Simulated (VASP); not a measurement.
A (001) film of InP (zinc blende) is held to a substrate: the a axis is strained and b keeps its length, while the normal axis and the ions relax (no surfaces; a periodic cell). The unstrained cell:

```
InP
1.0
    4.12583     0.00000     0.00000
    0.00000     4.12583     0.00000
    0.00000     0.00000     5.80888
In P
2 2
Direct
  0.00000   0.00000   0.00000
  0.50000   0.50000   0.50000
  0.50000   0.00000   0.25000
  0.00000   0.50000   0.75000
```

All values below come from LDA (Ceperley-Alder, Perdew-Zunger), VASP's LDA PAW potentials (set 64) (plane waves; VASP). The films relaxed at 500 eV, and energies and bands are at 400 eV on a 6×6×4 Γ-centred mesh. The normal strain counts from the bulk cell relaxed at the lower cut-off; gaps come from mesh and path in this cell's own zone, into which the crystal's zone is folded, and 0.00 means none. mBJ runs use the same cells.

Unless said otherwise, spin-orbit coupling is left out, though it shifts the bands of the heavy elements here.

```tsv
strain along a (%)	strain along the normal (%)	E over the lowest row (meV/atom)	gap, LDA (eV)	gap, mBJ (eV)
-2	+1.25	2.2	0.53	1.69
-1	+0.67	0.0	0.57	1.73
+1	(withheld)	(withheld)	(withheld)	(withheld)
+2	(withheld)	(withheld)	(withheld)	(withheld)
```

Q: Some entries are withheld; supply them.

A: 
- +2, strain along the normal (%): -0.98
- +2, E over the lowest row (meV/atom): 2.1
- +2, gap, LDA (eV): 0.47
- +2, gap, mBJ (eV): 1.62
- +1, strain along the normal (%): -0.44
- +1, E over the lowest row (meV/atom): 0.0
- +1, gap, LDA (eV): 0.53
- +1, gap, mBJ (eV): 1.68

Runs of the series that failed, ran out of time, didn't relax or are held back are left out.

The compound is InP in the zinc blende structure.
